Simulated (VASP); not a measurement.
# K3Sc (Fm-3m) in VASP: notebook

The runs below take K3Sc through single point, relaxation of cell and atoms, with r2SCAN.

Everything below comes from runs of VASP 6.6.1. Logs are shortened: lines on timing, memory, paths and dates and some standing lists are left out, and cuts for length are marked.

### 1 The cell of the first run

Symmetry: Fm-3m, No. 225, cubic system. The conventional cell has a = 9.601 Å, b = 9.601 Å, c = 9.601 Å, α = 90.00°, β = 90.00°, γ = 90.00°. Within 5.5 Å of Sc (site symmetry m-3m) lie 14 K at 4.16 to 4.80 Å. K (site symmetry m-3m) has 8 K at 4.16 Å and 6 Sc at 4.80 Å within 5.5 Å. Within 5.5 Å of K (site symmetry -43m) lie 4 Sc at 4.16 Å and 10 K at 4.16 to 4.80 Å.

### 2 Single point, r2SCAN

Input file POSCAR:

```
K3Sc
1.0
    0.0000000000      4.8005995355      4.8005995355
    4.8005995355      0.0000000000      4.8005995355
    4.8005995355      4.8005995355      0.0000000000
Sc K
1 3
Direct
    0.0000000000      0.0000000000      0.0000000000
    0.5000000000      0.5000000000      0.5000000000
    0.7500000000      0.7500000000      0.7500000000
    0.2500000000      0.2500000000      0.2500000000
```

Input file INCAR.step1:

```
SYSTEM = K3Sc
ALGO     = Normal         ! electronic algorithm
EDIFF    = 1E-4           ! SCF threshold, eV
ENCUT    = 520            ! plane-wave cutoff, eV
GGA      = PE             ! functional
ISMEAR   = -1             ! smearing method
LASPH    = .True.         ! aspherical terms in the spheres
LCHARG   = .False.        ! write CHGCAR
LREAL    = .False.        ! projectors in reciprocal space
LWAVE    = .True.         ! write WAVECAR
NBANDS   = 27             ! bands
NELM     = 80             ! most SCF steps
PREC     = Accurate       ! precision mode
SIGMA    = 0.05           ! smearing width, eV
```

Input file INCAR.step2:

```
SYSTEM = K3Sc
ALGO     = Normal         ! electronic algorithm
EDIFF    = 1E-6           ! SCF threshold, eV
ENCUT    = 520            ! plane-wave cutoff, eV
ISIF     = 2              ! what is computed and relaxed
ISMEAR   = -1             ! smearing method
ISTART   = 1            
LASPH    = .True.         ! aspherical terms in the spheres
LCHARG   = .False.        ! write CHGCAR
LMIXTAU  = .True.       
LREAL    = .False.        ! projectors in reciprocal space
LWAVE    = .False.        ! write WAVECAR
METAGGA  = R2SCAN         ! meta-GGA
NBANDS   = 27             ! bands
NELM     = 80             ! most SCF steps
PREC     = Accurate       ! precision mode
SIGMA    = 0.05           ! smearing width, eV
```

Input file KPOINTS:

```
k-points
0
Gamma
  6 6 6
  0 0 0
```

Potentials or basis: VASP PAW PBE potentials, release 64 (Sc_sv, K_sv).

Launch:

```sh
> cat potpaw_PBE.64/Sc_sv/POTCAR potpaw_PBE.64/K_sv/POTCAR > POTCAR
> cp INCAR.step1 INCAR
> mpirun -np 1 vasp_std > vasp.out
> cp INCAR.step2 INCAR
> mpirun -np 1 vasp_std > vasp.out
```

OUTCAR:

```text
SYSTEM = K3Sc
   EDIFF = 1E-6
   ENCUT = 520
   ISIF = 2
   ISMEAR = -1
   ISTART = 1
   LASPH = .True.
   LREAL = .False.
   METAGGA = R2SCAN
   NELM = 80
   PREC = Accurate

 ion  position               nearest neighbor table
   1  0.000  0.000  0.000-
   2  0.500  0.500  0.500-
   3  0.750  0.750  0.750-
   4  0.250  0.250  0.250-

  LATTYP: Found a face centered cubic cell.
 ALAT       =     9.6011990710

  Lattice vectors:

 A1 = (   0.0000000000,   4.8005995355,   4.8005995355)
 A2 = (   4.8005995355,   0.0000000000,   4.8005995355)
 A3 = (   4.8005995355,   4.8005995355,   0.0000000000)

Analysis of symmetry for initial positions (statically):
=====================================================================
 Subroutine PRICEL returns:
 Original cell was already a primitive cell.

 Routine SETGRP: Setting up the symmetry group for a
 face centered cubic supercell.

 Subroutine GETGRP returns: Found 48 space group operations
 (whereof 48 operations were pure point group operations)
 out of a pool of 48 trial point group operations.

The static configuration has the point symmetry O_h .

Analysis of symmetry for dynamics (positions and initial velocities):
=====================================================================
 Subroutine PRICEL returns:
 Original cell was already a primitive cell.

 Routine SETGRP: Setting up the symmetry group for a
 face centered cubic supercell.

 Subroutine GETGRP returns: Found 48 space group operations
 (whereof 48 operations were pure point group operations)
 out of a pool of 48 trial point group operations.

The dynamic configuration has the point symmetry O_h .

 Subroutine INISYM returns: Found 48 space group operations
 (whereof 48 operations are pure point group operations),
 and found     1 'primitive' translations

----------------------------------------------------------------------------------------

                                     Primitive cell

  volume of cell :     221.2669

  direct lattice vectors                    reciprocal lattice vectors
     0.000000000  4.800599535  4.800599535    -0.104153658  0.104153658  0.104153658
     4.800599535  0.000000000  4.800599535     0.104153658 -0.104153658  0.104153658
     4.800599535  4.800599535  0.000000000     0.104153658  0.104153658 -0.104153658

  length of vectors
     6.789072971  6.789072971  6.789072971     0.180399427  0.180399427  0.180399427

  position of ions in fractional coordinates (direct lattice)
     0.000000000  0.000000000  0.000000000
     0.500000000  0.500000000  0.500000000
     0.750000000  0.750000000  0.750000000
     0.250000000  0.250000000  0.250000000

  ion indices of the primitive-cell ions
   primitive index   ion index
                 1           1
                 2           2
                 3           3
                 4           4

----------------------------------------------------------------------------------------

 KPOINTS: k-points

Automatic generation of k-mesh.
 Grid dimensions read from file:
 generate k-points for:    6    6    6

 Generating k-lattice:

  Cartesian coordinates                     Fractional coordinates (reciprocal lattice)
    -0.017358943  0.017358943  0.017358943     0.166666667  0.000000000  0.000000000
     0.017358943 -0.017358943  0.017358943     0.000000000  0.166666667  0.000000000
     0.017358943  0.017358943 -0.017358943     0.000000000  0.000000000  0.166666667

  Length of vectors
     0.030066571  0.030066571  0.030066571

  Shift w.r.t. Gamma in fractional coordinates (k-lattice)
     0.000000000  0.000000000  0.000000000

 Subroutine IBZKPT returns following result:
 ===========================================

 Found     16 irreducible k-points:

 Following reciprocal coordinates:
            Coordinates               Weight
  0.000000  0.000000  0.000000      1.000000
  0.166667  0.000000  0.000000      8.000000
  0.333333  0.000000  0.000000      8.000000
  0.500000  0.000000  0.000000      4.000000
  0.166667  0.166667  0.000000      6.000000
  0.333333  0.166667  0.000000     24.000000
[... 8 lines left out ...]
 -0.333333  0.333333  0.166667     24.000000
 -0.333333  0.500000  0.166667     12.000000
   k-points           NKPTS =     16   k-points in BZ     NKDIM =     16   number of bands    NBANDS=     27
   number of dos      NEDOS =    301   number of ions     NIONS =      4
   total plane-waves  NPLWV = 125000
   dimension x,y,z NGX =    50 NGY =   50 NGZ =   50
   dimension x,y,z NGXF=   100 NGYF=  100 NGZF=  100
   ions per type =               1   3
   NGX,Y,Z   is equivalent  to a cutoff of  12.24, 12.24, 12.24 a.u.
   NGXF,Y,Z  is equivalent  to a cutoff of  24.49, 24.49, 24.49 a.u.
 SYSTEM =  K3Sc
   PREC   = accura    normal or accurate (medium, high low for compatibility)
   ISTART =      1    job   : 0-new  1-cont  2-samecut
   ICHARG =      0    charge: 1-file 2-atom 10-const
   ISPIN  =      1    spin polarized calculation?
   LNONCOLLINEAR =      F non collinear calculations
   LSORBIT =      F    spin-orbit coupling
   LASPH  =      T    aspherical Exc in radial PAW
   ENCUT  =  520.0 eV  38.22 Ry    6.18 a.u.  12.62 12.62 12.62*2*pi/ulx,y,z
   NELM   =     80;   NELMIN=  2; NELMDL=  0     # of ELM steps
   EDIFF  = 0.1E-05   stopping-criterion for ELM
   LREAL  =      F    real-space projection
   EDIFFG = 0.1E-04   stopping-criterion for IOM
   NSW    =      0    number of steps for IOM
   IBRION =     -1    ionic relax: 0-MD 1-quasi-New 2-CG
   NFREE  =      0    steps in history (QN), initial steepest desc. (CG)
   ISIF   =      2    stress and relaxation
   ISYM   =      2    0-nonsym 1-usesym 2-fastsym
   POTIM  = 0.5000    time-step for ionic-motion
   TEBEG  =    0.0;   TEEND  =   0.0 temperature during run
   PSTRESS=    0.0 pullay stress
   NELECT =      38.0000    total number of electrons
   NUPDOWN=      -1.0000    fix difference up-down
   EMIN   =  10.00;   EMAX   =-10.00  energy-range for DOS
   EFERMI =   0.00;   METHOD = LEGACY
   ISMEAR =    -1;   SIGMA  =   0.05  broadening in eV -4-tet -1-fermi 0-gaus
   EFERMI_NEDOS =   21; number of points for ismear=-14 and -15
   IALGO  =     38    algorithm
   IMIX   =      4    mixing-type and parameters
     AMIX     =   0.40;   BMIX     =  1.00
     AMIX_MAG =   1.60;   BMIX_MAG =  1.00
  volume/ion in A,a.u.               =      55.32       373.30
  Fermi-wavevector in a.u.,A,eV,Ry     =   0.909977  1.719608 11.266422  0.828059
  Thomas-Fermi vector in A             =   2.034085
   LORBIT       =      0    0 simple, 1 ext, 2 COOP (PROOUT), +10 PAW based schemes
   METAGGA = R2SCAN    functional components
   LHFCALC =     F    Hartree Fock is set to
   AEXX    =    0.0000 exact exchange contribution
   IVDW    =     0    specifies the selected vdW correction
   LEPSILON=     F    determine dielectric tensor
   LRPA    =     F    only Hartree local field effects (RPA)
 non-spin polarized calculation
  energy-cutoff  :      520.00
  volume of cell :      221.27
 maximum number of plane-waves:      6002
   NGX = 25   NGY = 25   NGZ = 25

 number of electron      37.9999996 magnetization

 Free energy of the ion-electron system (eV)
  ---------------------------------------------------
  ext. energy  EPLUGINS =         0.00000000
  ---------------------------------------------------
  free energy    TOTEN  =       -26.73842123 eV

  energy without entropy =      -26.66164799  energy(sigma->0) =      -26.70003461

 E-fermi :   0.4148     XC(G=0):  -6.8582

 val. band max:        0.4096162411   @ k =  -0.1667   0.1667   0.0000
 cond. band min:       0.4258292511   @ k =  -0.1667   0.1667   0.0000
 fundamental gap:      0.0162130100
 Fermi energy:         0.4147923140

 k-point     1 :       0.0000    0.0000    0.0000
  band No.  band energies     occupation
      1     -53.1285      2.00000
      2     -32.8865      2.00000
      3     -32.5482      2.00000
      4     -32.5453      2.00000
      5     -30.7474      2.00000
      6     -30.7474      2.00000
[... 19 lines left out ...]
     26       3.4521      0.00000
     27       3.5175      0.00000

 k-point     2 :       0.1667    0.0000    0.0000
  band No.  band energies     occupation
      1     -53.1285      2.00000
      2     -32.8864      2.00000
      3     -32.5481      2.00000
      4     -32.5455      2.00000
      5     -30.7474      2.00000
      6     -30.7474      2.00000
[... 19 lines left out ...]
     26       3.3957      0.00000
     27       3.4452      0.00000

 k-point     3 :       0.3333    0.0000    0.0000
  band No.  band energies     occupation
      1     -53.1285      2.00000
      2     -32.8863      2.00000
      3     -32.5476      2.00000
      4     -32.5461      2.00000
      5     -30.7474      2.00000
      6     -30.7474      2.00000
[... 19 lines left out ...]
     26       3.2584      0.00000
     27       3.3725      0.00000

 k-point     4 :       0.5000    0.0000    0.0000
  band No.  band energies     occupation
      1     -53.1285      2.00000
      2     -32.8863      2.00000
      3     -32.5469      2.00000
      4     -32.5469      2.00000
      5     -30.7474      2.00000
      6     -30.7473      2.00000
[... 19 lines left out ...]
     26       3.2887      0.00000
     27       3.3780      0.00000
[... 276 lines left out ...]
      4     -32.5464      2.00000
      5     -30.7474      2.00000
      6     -30.7474      2.00000
[... 19 lines left out ...]
     26       2.7361      0.00000
     27       3.2601      0.00000

 k-point    15 :      -0.3333    0.3333    0.1667
  band No.  band energies     occupation
      1     -53.1285      2.00000
      2     -32.8862      2.00000
      3     -32.5469      2.00000
      4     -32.5469      2.00000
      5     -30.7474      2.00000
      6     -30.7474      2.00000
[... 19 lines left out ...]
     26       2.7401      0.00000
     27       3.4174      0.00000

 k-point    16 :      -0.3333    0.5000    0.1667
  band No.  band energies     occupation
      1     -53.1285      2.00000
      2     -32.8862      2.00000
      3     -32.5472      2.00000
      4     -32.5466      2.00000
      5     -30.7474      2.00000
      6     -30.7474      2.00000
[... 19 lines left out ...]
     26       2.5968      0.00000
     27       3.1333      0.00000

------------------------ aborting loop because EDIFF is reached ----------------------------------------

  FORCE on cell =-STRESS in cart. coord.  units (eV):
  Direction    XX          YY          ZZ          XY          YZ          ZX
  --------------------------------------------------------------------------------------
  -------------------------------------------------------------------------------------
  Total       -0.0475265     -0.0475265     -0.0475265     -0.0000000     -0.0000000      0.0000000
  in kB       -0.3441360     -0.3441360     -0.3441360     -0.0000000     -0.0000000      0.0000000
  external PRESSURE =      -0.3441360 kB  Pullay stress =       0.0000000 kB

 VOLUME and BASIS-vectors are now :
 -----------------------------------------------------------------------------
  energy-cutoff  :      520.00
  volume of cell :      221.27
      direct lattice vectors                 reciprocal lattice vectors
     0.000000000  4.800599535  4.800599535    -0.104153658  0.104153658  0.104153658
     4.800599535  0.000000000  4.800599535     0.104153658 -0.104153658  0.104153658
     4.800599535  4.800599535  0.000000000     0.104153658  0.104153658 -0.104153658

 POSITION                                       TOTAL-FORCE (eV/Angst)
 -----------------------------------------------------------------------------------
      0.00000      0.00000      0.00000         0.000000      0.000000      0.000000
      4.80060      4.80060      4.80060         0.000000      0.000000      0.000000
      7.20090      7.20090      7.20090        -0.000000     -0.000000     -0.000000
      2.40030      2.40030      2.40030         0.000000      0.000000      0.000000
 -----------------------------------------------------------------------------------
    total drift:                               -0.000000      0.000000     -0.000000

  FREE ENERGIE OF THE ION-ELECTRON SYSTEM (eV)
  ---------------------------------------------------
  free  energy   TOTEN  =       -26.7384212315 eV

  energy  without entropy=      -26.6616479851  energy(sigma->0) =      -26.70003461
```

Wall time 4.6 min (1 thread of Intel Xeon 6975P-C (Granite Rapids), shared host); peak memory 0.41 GiB.

Results:

```yaml
Free_energy: -26.7384 eV
Pressure: 0.0 GPa
Band_gap_on_the_k_mesh: zero (bands 19 and 20 overlap by 0.49 eV)
```

Caveat: the PAW data sets were made with another functional, which shifts forces and pressure a little.

[end of part 1 of 2]
